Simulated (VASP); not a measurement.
Ti (space group Im-3m): the measured cell of entry 9012924 of the Crystallography Open Database is

Space group Im-3m (No. 229); a = b = c = 3.282 Å, α = β = γ = 90.00°

```tsv
atom	site	symmetry	x	y	z
Ti	2a	m-3m	0.0000	0.0000	0.0000
```
(The calculation used a cell of 1 atom; values per cell refer to that cell.)

The numbers are results of r2SCAN+rVV10, VASP's PBE PAW potentials (set 64) (plane waves; VASP), not measurements. Numerical set-up: 400 eV cut-off, 18×18×18 Γ-centred mesh, tetrahedra with Blöchl corrections, potentials Ti_sv.

The calculation is for a static lattice at zero pressure; the measurement, at 298 K, holds thermal and zero-point expansion. The entry's conditions were not checked, so it may have been measured under pressure.

How far does the relaxed conventional cell lie from the measured one?

```json
[
 {"": "a (Å)", "measured": "3.282", "computed": "3.243", "difference": "-1.2 %"},
 {"": "V (Å³/atom)", "measured": "17.68", "computed": "17.05", "difference": "-3.6 %"}
]
```

The structure comes from a measured Ti entry (Im-3m) of the Crystallography Open Database, whose conditions weren't checked. It was relaxed first. Symmetry was kept, so distortions that lower it aren't found.
